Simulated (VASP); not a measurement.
A convergence study with VASP on CoAl (CsCl type): a few settings are varied, all else stays as given below, so the limit is that of these other settings. The cell's lengths are 1 % over those of the tabulated start and one atom is moved, so it is off equilibrium.

```
CELL_PARAMETERS angstrom
      2.88860     0.00000     0.00000
      0.00000     2.88860     0.00000
      0.00000     0.00000     2.88860
ATOMIC_POSITIONS crystal
  Al 0.50000 0.50000 0.50000
  Co 0.02098 0.00000 0.00000
```

All values below come from PBE GGA, VASP's PBE PAW potentials (set 64) (plane waves; VASP). The last row used: LREAL = Auto, 600 eV cut-off, 10×10×10 Γ-centred mesh, first-order Methfessel-Paxton smearing of 0.10 eV, potentials Al Co.

```tsv
setting	E (eV/atom)	pressure (GPa)	largest force (eV/Å)	plane waves
ENCUT = 300, LREAL = .FALSE., PREC = Normal	-5.9804	-6.26	0.384	300
ENCUT = 400, LREAL = .FALSE., PREC = Normal	-5.9801	-6.52	0.382	461
ENCUT = 500, LREAL = .FALSE., PREC = Normal	-5.9799	-6.22	0.381	625
ENCUT = 600, LREAL = .FALSE., PREC = Normal	-5.9798	-6.26	0.381	840
ENCUT = 300, LREAL = .FALSE., PREC = Accurate	-5.9809	-6.24	0.384	300
ENCUT = 400, LREAL = .FALSE., PREC = Accurate	-5.9801	-6.51	0.382	461
ENCUT = 500, LREAL = .FALSE., PREC = Accurate	-5.9799	-6.23	0.382	625
ENCUT = 600, LREAL = .FALSE., PREC = Accurate	-5.9798	-6.26	0.381	840
ENCUT = 300, LREAL = Auto, PREC = Normal	-5.9806	-6.32	0.386	300
ENCUT = 400, LREAL = Auto, PREC = Normal	-5.9806	[?]	0.382	461
ENCUT = 500, LREAL = Auto, PREC = Normal	-5.9801	-6.02	0.381	625
ENCUT = 600, LREAL = Auto, PREC = Normal	-5.9802	-6.36	0.379	840
ENCUT = 300, LREAL = Auto, PREC = Accurate	-5.9809	[?]	[?]	300
ENCUT = 400, LREAL = Auto, PREC = Accurate	-5.9803	-6.52	0.383	461
ENCUT = 500, LREAL = Auto, PREC = Accurate	-5.9799	-6.29	0.381	625
ENCUT = 600, LREAL = Auto, PREC = Accurate	-5.9802	-6.32	0.381	840
```

What belongs in the gaps?

- ENCUT = 400, LREAL = Auto, PREC = Normal, pressure (GPa): -6.46
- ENCUT = 300, LREAL = Auto, PREC = Accurate, pressure (GPa): -6.28
- ENCUT = 300, LREAL = Auto, PREC = Accurate, largest force (eV/Å): 0.385

Left out are rungs that failed or repeat a setting and relaxations that didn't move; long series are thinned to 24 rows.

The compound is CoAl in the CsCl type structure. The cell was not relaxed at this level, it is distorted from the ideal structure. The run is not spin-polarised, so no magnetic state was tried.
